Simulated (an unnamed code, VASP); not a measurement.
## HC2F (H-CC-F chair, 1 layer) in two plane-wave programs

One calculation is typed for both programs; each brings its own data sets. How far apart do they land? Of the first pair: The structure shown is the start of the unnamed-code relaxation below; VASP solves that cell, so the two are compared at the walk's first step.

Calculated with the unnamed code; plane waves, with VASP 6.6.1 beside it; PBE.

**1. Starting point**

The cell holds 4 atoms: 1 F, 2 C and 1 H. Cell: a = 2.508 Å, b = 2.508 Å, c = 18.907 Å, α = 90.0°, β = 90.0°, γ = 120.0°. Vacuum lies along c.

**2. The unnamed code: relaxation, PBE**

The unnamed code runs on its default PAW (the set named soft_2) files.

The two programs are compared at the cell with which this relaxation starts, whose forces are those of its first step.

Input file input.yaml:

```yaml
crystal:
  lattice:
    - [2.508, 0.0, 0.0]
    - [-1.254, 2.1719917127, 0.0]
    - [0.0, 0.0, 18.9066666667]
  atoms:
    - { symbol: F, position: [0.6666666667, 0.3333333333, 0.4231311707] }
    - { symbol: C, position: [0.6666666667, 0.3333333333, 0.4934767278] }
    - { symbol: C, position: [0.3333333333, 0.6666666667, 0.5202750353] }
    - { symbol: H, position: [0.3333333333, 0.6666666667, 0.5768688293] }
kpoints:
  mp_grid: { grid: [12, 12, 1] }
hamiltonian:
  xc: pbe
scf:
  occupations: { method: fermi_dirac, width: 0.05 }
  convergence: { dr2_threshold: 1.0e-08 }
efield:
  axis: 3
  dipole_correction: true
  ramp_position: 0.97
  ramp_width: 0.04
relax:
  f_tol: 0.01
  cell: { fix: [c, alpha, beta] }
output:
  write_potential: true
  write_density: true
  volumetric_format: npy
```

Started as:

```console
$ dft run input.yaml --threads 4 --pin off --max-ram 8192MiB --backend cpu --events-out ev --progress --plain --runs-dir out
```

Numbers of over 12 decimals in the logs are rounded to 6 here.

What it wrote:

```text
Warning: relax.cell: scf.convergence.dr2_threshold = 1e-8 eV is looser than the 4e-10 eV advised for a relaxation that steers and ends on the stress (1e-10 eV for each atom of the cell: 4). What an SCF threshold leaves in a stress goes as its square root, and in the free energy as the threshold itself, and one threshold admits the most on a small cell: [figures from the program's tests cut] Set scf.convergence.dr2_threshold to 4e-10 eV or tighter. The threshold is an SCF's pass mark: one that does not reach it within its budget of iterations ends unconverged, or closes short of it on a stop that the run arms, and scf.convergence.dr2_threshold's page says what that costs each kind of run
Engine: dft, aarch64-unknown-linux-gnu
Pseudopotentials: kind: paw
Pseudopotential: F, paw, valence charge 7, recommended cutoff 420 eV (normal), F.paw
Pseudopotential: C, paw, valence charge 4, recommended cutoff 420 eV (normal), C.paw
Pseudopotential: H, paw, valence charge 1, recommended cutoff 420 eV (normal), H.paw
Functional definition: PBE
  parameter kappa = 0.804
  parameter beta = 0.066725
  exchange = pbe_x(kappa = kappa, mu = beta*pi^2/3)
  correlation = pbe_c(beta = beta)
Crystal: 4 atoms, lattice volume = 102.991 Å³
Basis set: ecut = 420 eV, 2001 PW (Γ), exchange–correlation on 36×36×256 points (8 copies of the dense FFT grid, shifted against one another)
Bands: 12, of which v1, the nominal top of the filled ones, is band 8 counted from 1 (7 counted from 0)
Symmetry: 6 space group operations
Space group: P3m1 (ITA 156), of the structure as read, at distance tolerance 4.7e-5 Å
k-points: 19 of 144 (time reversal used)
Non-local potential: F, projectors of the file, l = 0: 2, l = 1: 2, l = 2: 1
Non-local potential: C, projectors of the file, l = 0: 2, l = 1: 2, l = 2: 1
Non-local potential: H, projectors of the file, l = 0: 2, l = 1: 1
PAW form: soft (Blöchl's): semilocal exchange-correlation on the pseudo side does not see the compensation charge
PAW one-centre angular grid: F, 110 points (default); XC on 64 Gauss nodes
PAW one-centre angular grid: C, 110 points (default); XC on 64 Gauss nodes
PAW one-centre angular grid: H, 110 points (default); XC on 64 Gauss nodes
Initial density: superposition of atomic densities (neutral atoms: chi_scale 0, normalization atom), corrected by the library's trained network
Initial wavefunctions: pseudopotential atomic-orbital guess
Functional: x = pbe(κ = 0.804, μ = 0.219515), c = pbe(β = 0.066725)
SCF iter   1: F=—  HF=-1325.085334 eV  |F-HF|=—  |Δ(HF+E_count)|=         —  Δρ=5.21e-3  dr2=7.45e-2  ethr=1.77e-3  p=0.077 e·Å  D=1.35e-1 V/Å  ΔV_dip=-2.56 eV  dr2_dipole=2.37e-2  V_vac-E_F(+/−)=2.96/5.52 eV  ⟨swp⟩=6.5  Hψ=1583  notcnv=0
efield: sawtooth ramp at fractional position 0.9700 (set: `efield.ramp_position`, or a place that a band, a saddle search or an elastic batch's reference lends), width 0.0400; the density the first Hamiltonian is built on has a dipole p = 0.077 e·Å; the dipole correction subtracts the counter field D = 1.35e-1 V/Å, which shifts the + side's vacuum level by -2.56 eV against the − side's; the planar-averaged density in the ramp window peaks in size at 7.2e-5 e/Å³
preconditioner: auto → none  [insulator: Δε(μ)=2.858 eV  Ē_g=17.241 eV  σ=0.050 eV  W_gap=1.00  n_scr=12 (ndim 8)  ℏωp=14.6 eV  f_vac=0.711  D(μ)=0.00/eV (n_scr^D=0)  ε∞_Penn≈1.7]
SCF iter   2: F=—  HF=-1325.095952 eV  |F-HF|=—  |Δ(HF+E_count)|=   1.06e-2  Δρ=8.52e-3  dr2=1.36e-1  ethr=4.66e-4  p=0.159 e·Å  D=2.80e-1 V/Å  ΔV_dip=-5.29 eV  dr2_dipole=1.92e-2  V_vac-E_F(+/−)=1.90/7.19 eV  ⟨swp⟩=4.1  Hψ=684  notcnv=0
SCF iter   3: F=—  HF=-1325.066106 eV  |F-HF|=—  |Δ(HF+E_count)|=   2.98e-2  Δρ=2.72e-3  dr2=4.86e-3  ethr=4.66e-4  p=0.127 e·Å  D=2.24e-1 V/Å  ΔV_dip=-4.23 eV  dr2_dipole=6.90e-7  V_vac-E_F(+/−)=2.26/6.49 eV  ⟨swp⟩=3.4  Hψ=449  notcnv=0
SCF iter   4: F=—  HF=-1325.066694 eV  |F-HF|=—  |Δ(HF+E_count)|=   5.88e-4  Δρ=3.41e-4  dr2=8.26e-5  ethr=3.04e-5  p=0.138 e·Å  D=2.42e-1 V/Å  ΔV_dip=-4.58 eV  dr2_dipole=9.57e-7  V_vac-E_F(+/−)=2.01/6.59 eV  ⟨swp⟩=3.3  Hψ=566  notcnv=0
SCF iter   5: F=—  HF=-1325.066755 eV  |F-HF|=—  |Δ(HF+E_count)|=   6.04e-5  Δρ=1.29e-4  dr2=9.74e-6  ethr=5.16e-7  p=0.138 e·Å  D=2.43e-1 V/Å  ΔV_dip=-4.60 eV  dr2_dipole=1.11e-7  V_vac-E_F(+/−)=2.01/6.60 eV  ⟨swp⟩=2.0  Hψ=388  notcnv=0
SCF iter   6: F=—  HF=-1325.066767 eV  |F-HF|=—  |Δ(HF+E_count)|=   1.22e-5  Δρ=4.70e-5  dr2=1.92e-6  ethr=6.09e-8  p=0.138 e·Å  D=2.43e-1 V/Å  ΔV_dip=-4.59 eV  dr2_dipole=9.89e-9  V_vac-E_F(+/−)=2.01/6.60 eV  ⟨swp⟩=2.9  Hψ=430  notcnv=0
[...]
efield: sawtooth ramp at fractional position 0.9700 (set: `efield.ramp_position`, or a place that a band, a saddle search or an elastic batch's reference lends), width 0.0400; the density the first Hamiltonian is built on has a dipole p = 0.152 e·Å; the dipole correction subtracts the counter field D = 2.53e-1 V/Å, which shifts the + side's vacuum level by -4.78 eV against the − side's; the planar-averaged density in the ramp window peaks in size at 1.2e-5 e/Å³
[...]
eigensolver tolerance schedule: the retry pair's looser diagonalisation over-reported the residual by 1592.15 of it (diagonalisation noise at 0.46 of the residual, at the tolerance the schedule requests for it); recorded, not acted on — ethr = c·dr2/N_el stays at c = 1.0e-1
preconditioner: auto → none  [insulator: Δε(μ)=2.634 eV  Ē_g=16.126 eV  σ=0.050 eV  W_gap=1.00  n_scr=10 (ndim 8)  ℏωp=14.3 eV  f_vac=0.715  D(μ)=0.00/eV (n_scr^D=0)  ε∞_Penn≈1.8]
SCF iter   2: F=—  HF=-1325.189858 eV  |F-HF|=—  |Δ(HF+E_count)|=   7.81e-5  Δρ=1.11e-5  dr2=1.11e-8  ethr=3.83e-10  p=0.152 e·Å  D=2.54e-1 V/Å  ΔV_dip=-4.80 eV  dr2_dipole=1.05e-10  V_vac-E_F(+/−)=2.27/7.07 eV  ⟨swp⟩=3.1  Hψ=508  notcnv=0
iter 3 met the thresholds in force, and the SCF goes on: an eigenvalue changes by 17.52 meV, over its tolerance of 3.16 meV (output.eigenvalues, Limitations)
SCF iter   3: F=-1325.189885 eV  HF=-1325.189882 eV  |F-HF|=3.09e-6  |Δ(HF+E_count)|=   2.38e-5  Δρ=2.93e-6  dr2=6.83e-9  ethr=6.25e-11  p=0.152 e·Å  D=2.54e-1 V/Å  ΔV_dip=-4.80 eV  dr2_dipole=1.02e-9  V_vac-E_F(+/−)=2.27/7.07 eV  ⟨swp⟩=15.2  Hψ=2073  notcnv=0
iter 4 met the thresholds in force, and the SCF goes on: an eigenvalue changes by 7.01 meV, over its tolerance of 3.16 meV (output.eigenvalues, Limitations)
SCF iter   4: F=-1325.189885 eV  HF=-1325.189884 eV  |F-HF|=1.09e-6  |Δ(HF+E_count)|=   2.00e-6  Δρ=1.77e-6  dr2=3.90e-9  ethr=4.27e-11  p=0.152 e·Å  D=2.54e-1 V/Å  ΔV_dip=-4.80 eV  dr2_dipole=6.80e-10  V_vac-E_F(+/−)=2.27/7.07 eV  ⟨swp⟩=7.7  Hψ=1750  notcnv=0
Mixer restart at iter 4: flushing history
SCF iter   5: F=-1325.189885 eV  HF=-1325.189885 eV  |F-HF|=5.90e-8  |Δ(HF+E_count)|=   1.11e-6  Δρ=4.82e-6  dr2=5.19e-8  ethr=2.44e-11  p=0.152 e·Å  D=2.54e-1 V/Å  ΔV_dip=-4.80 eV  dr2_dipole=9.54e-9  V_vac-E_F(+/−)=2.27/7.07 eV  ⟨swp⟩=3.0  Hψ=437  notcnv=0  κ⁻¹=1.0e0(r=1)
SCF iter   6: F=-1325.189885 eV  HF=-1325.189885 eV  |F-HF|=7.50e-12  |Δ(HF+E_count)|=   1.26e-8  Δρ=6.98e-8  dr2=4.01e-12  ethr=2.44e-11  p=0.152 e·Å  D=2.54e-1 V/Å  ΔV_dip=-4.80 eV  dr2_dipole=1.90e-13  V_vac-E_F(+/−)=2.28/7.07 eV  ⟨swp⟩=8.4  Hψ=1744  notcnv=0
SCF 9 converged in 6 iterations: F = -1325.189885 eV  dr2 = 4.01e-12
relax step   9: F+E_penalty+E_count = -1325.18988490 eV  Δ(F+E_penalty+E_count) = -5.199e-4 eV  max|allowed force component| = 2.745e-4 eV/Å  Δτ_max = 0.0000 Å  P = +0.004 GPa  Ω = 108.419 Å³  fix = [c, alpha, beta]  reactions: c +0.000 GPa  stress off target by 6.40e-3 GPa on what of the cell is left free  SCF on the basis re-selected at this cell (its energy is not comparable with the rows above)  (6 SCF iters)
basis re-selected at this cell: Δ(F+E_penalty+E_count) = -5.199e-4 eV, ΔP = +0.003 GPa vs the last step (what re-selecting the basis moved, of the pressure what is left beyond the Pulay correction that the steps carried, after the strain that the cell walked since its last selection, with what the two solves' SCF thresholds leave and, on support functions, any second-order correction that the steps lacked; it is no m [...]
SCF converged after 6 iterations
an eigenvalue changed by more than its tolerance at an iteration that met the thresholds in force, so the SCF went on 2 times, its first undamped step at iteration 4: the last check found none over its tolerance
Free energy (F): -1325.189885 eV
Harris-Foulkes:  -1325.189885 eV  (|F-HF|=7.50e-12)
Internal energy: -1325.189885 eV  (E = F + TS)
E sigma→0 (E₀):  -1325.189885 eV
Fermi energy:    -1.806448 eV
Dipole field:    D = 0.253796 V/Å  (p = 0.152064 e·Å, saw-weighted, corrected)
Work function:   Φ+ = 2.2750 eV   Φ− = 7.0734 eV
Levels:          The Fermi level and band energies are counted from a zero that moves with the ramp; work functions are not
--- Per-component energies (eV) ---
  E_band       = -188.782867
  E_kinetic    = 401.098784
  E_local      = -9173.188414  (includes V_loc(G=0)·N_el)
  E_nonlocal   = 128.144717
  E_hartree    = 4383.060136
  E_xc         = -184.528019
  E_vxc        = -232.569511  (∫ρ·V_xc dr)
  E_paw        = -399.178395  (= ΣΔE_a)
  E_vpaw       = -79.646300  (= ΣTr[D̂ρ^β])
  E_aug_tail   = 0.000675  (compensation charges beyond the density's cutoff)
  E_efield     = 0.019297  (sawtooth field / dipole correction)
  E_vefield    = 1.256769  (∫n·V_field dr)
  E_ewald      = 3519.381335
  E_smearing   = -0.000000  (= −TS)
  E_closure    = 0.000000  (closes the sum)
  Σ components = -1325.189885   (vs F -1325.189885, Δ=0.00e0)
--- Forces (eV/Å), atoms counted from 1 ---
  atom   1  F     -0.00000000    -0.00000000    -0.00013478
  atom   2  C      0.00000000     0.00000000    -0.00011581
  atom   3  C     -0.00000000    -0.00000000     0.00027197
  atom   4  H      0.00000000     0.00000000    -0.00003165
  max |Σ_I F_I| component: 1.03e-5 eV/Å
--- Stress (GPa, compression-positive) ---
        0.006401      -0.000000       0.000000
       -0.000000       0.006401       0.000000
        0.000000       0.000000       0.000456
  P = ⅓ Tr σ = 0.0044 GPa (0.044 kbar)
--- Band table (eV; the first three rows and the last of 19) ---
  k-point 0: bands = [... 4 lower, -6.2357, -6.2357, -3.1404, -3.1404, -0.5054, 1.1646, 2.6346, 4.1053]
  k-point 1: bands = [... 4 lower, -6.5768, -6.3717, -3.6571, -3.3344, -0.3014, 1.3825, 2.8843, 4.2203]
  k-point 2: bands = [... 4 lower, -7.3209, -6.7439, -4.6670, -3.7483, 0.2723, 2.0033, 3.4173, 4.2442]
  k-point 18: bands = [... 4 lower, -9.2064, -9.0527, -6.4639, -5.5828, 4.9396, 5.3228, 6.8963, 8.9740]
--- Relaxed structure (7 steps of the walk, 6 accepted, 2 SCFs on fresh bases) ---
  F+E_penalty+E_count = -1325.18988490 eV   max|allowed force component| = 2.745e-4 eV/Å   (the final SCF, on the basis selected at the relaxed cell)
  cell:  # Å, volume = 108.4186 Å³
    - [2.573234, 0.0, 0]
    - [-1.286617, 2.228486, 0]
    - [0, 0, 18.9066666667]
  atoms:
    - { symbol: F, position: [0.666667, 0.333333, 0.421735] }
    - { symbol: C, position: [0.666667, 0.333333, 0.494414] }
    - { symbol: C, position: [0.333333, 0.666667, 0.519576] }
    - { symbol: H, position: [0.333333, 0.666667, 0.578027] }
```

It took 9 s on 4 threads of Arm Neoverse V1, shared host; peak memory 0.39 GiB.

Reading the cycles: dr2 is the Hartree energy of the density residual (eV), the measure of convergence; HF is the Harris–Foulkes estimate of the energy, which meets the free energy F at convergence.

**3. VASP: single point, PBE, start cell, pair 1**

The same cell, functional, mesh and smearing now go to VASP, with its own data sets.

Lines of VASP's logs that name or quote its potential files are left out.

Input file INCAR:

```
SYSTEM = HC2F
PREC = Accurate
ENCUT = 520
EDIFF = 1E-06
NELM = 120
ISMEAR = -1
SIGMA = 0.05
LREAL = .FALSE.
ALGO = Normal
GGA = PE
NBANDS = 14
LORBIT = 11
LWAVE = .FALSE.
LCHARG = .FALSE.
ISIF = 2
LDIPOL = .TRUE.
IDIPOL = 3
DIPOL = 0.5 0.5 0.504
LVHAR = .TRUE.
LASPH = .TRUE.
GGA_COMPAT = .FALSE.
EFERMI = MIDGAP
NELMDL = -8
```

Input file POSCAR:

```
HC2F
1.0
    2.5080000000      0.0000000000      0.0000000000
   -1.2540000000      2.1719920000      0.0000000000
    0.0000000000      0.0000000000     18.9066670000
F C H
1 2 1
Direct
    0.6666665899      0.3333331799      0.4231311632
    0.6666665899      0.3333331799      0.4934767191
    0.3333331799      0.6666663597      0.5202750437
    0.3333331799      0.6666663597      0.5768688368
```

Input file KPOINTS:

```
Automatic mesh
0
Gamma
12 12 1
0 0 0
```

PAW data sets: F, C and H (PBE family, release 64).

Started as:

```console
$ mpirun -np 1 vasp_std
```

What it wrote:

```text
[banner, memory and clock lines left out]
running    1 mpi-ranks, on    1 nodes
 distrk:  each k-point on    1 cores,    1 groups
 distr:  one band on    1 cores,    1 groups

 POSCAR found type information on POSCAR F C H
 POSCAR found :  3 types and       4 ions
 LDA part: xc-table for (Slater+PW92), standard interpolation
 POSCAR, INCAR and KPOINTS ok, starting setup
 FFT: planning ... GRIDC
 FFT: planning ... GRID_SOFT
 FFT: planning ... GRID
 WAVECAR not read
 entering main loop
       N       E                     dE             d eps       ncg     rms          rms(c)
DAV:   1     0.128242806202E+03    0.12824E+03   -0.67302E+03   532   0.910E+02
DAV:   2    -0.158086142358E+02   -0.14405E+03   -0.12936E+03   846   0.221E+02
DAV:   3    -0.268398473586E+02   -0.11031E+02   -0.10929E+02   700   0.751E+01
DAV:   4    -0.269897622529E+02   -0.14991E+00   -0.14941E+00   724   0.104E+01
DAV:   5    -0.269930167456E+02   -0.32545E-02   -0.32529E-02   658   0.144E+00
DAV:   6    -0.269931166257E+02   -0.99880E-04   -0.99865E-04   714   0.232E-01
DAV:   7    -0.269931191623E+02   -0.25366E-05   -0.25364E-05   700   0.345E-02
DAV:   8    -0.269931192707E+02   -0.10842E-06   -0.10847E-06   602   0.648E-03    0.822E+00
DAV:   9    -0.256558577813E+02    0.13373E+01   -0.16168E+00   700   0.104E+01    0.441E+00
DAV:  10    -0.253434226390E+02    0.31244E+00   -0.61240E-01   748   0.601E+00    0.177E+00
DAV:  11    -0.253057092290E+02    0.37713E-01   -0.83732E-02   696   0.231E+00    0.477E-01
DAV:  12    -0.253004806651E+02    0.52286E-02   -0.55967E-03   752   0.784E-01    0.219E-01
DAV:  13    -0.252976366343E+02    0.28440E-02   -0.22498E-03   694   0.403E-01    0.704E-02
DAV:  14    -0.252961892889E+02    0.14473E-02   -0.63988E-04   652   0.292E-01    0.370E-02
[...]
DAV:  19    -0.252969516206E+02   -0.13303E-03   -0.13295E-05   580   0.190E-02    0.295E-03
DAV:  20    -0.252969911262E+02   -0.39506E-04   -0.21381E-06   528   0.119E-02    0.172E-03
DAV:  21    -0.252970107693E+02   -0.19643E-04   -0.70201E-07   448   0.569E-03    0.901E-04
DAV:  22    -0.252970237929E+02   -0.13024E-04   -0.45406E-07   482   0.426E-03    0.616E-04
DAV:  23    -0.252970261410E+02   -0.23482E-05   -0.51101E-08   542   0.186E-03    0.417E-04
DAV:  24    -0.252970283679E+02   -0.22269E-05   -0.52905E-08   470   0.176E-03    0.177E-04
DAV:  25    -0.252970295254E+02   -0.11575E-05   -0.12945E-08   488   0.108E-03    0.130E-04
DAV:  26    -0.252970298105E+02   -0.28511E-06   -0.41269E-09   380   0.519E-04
   1 F= -.25297030E+02 E0= -.25297030E+02  d E =-.109511E-10
```

(Part 1 of 2 ends here.)

[Lines on the potential files, build, host, timing and source positions are cut from VASP's logs without a mark.]

[Logs are printed without paths, hosts, clocks, repeated set-up lines and the standing remarks that a program may print on its own settings, such as how far it seeks lower states.]

[Hosts, paths, dates, database ids (printed as entryN), source tags and the programs' standing remarks are cut or masked in the printed files.]

[VASP runs that did not converge can be left out without a line of their own.]
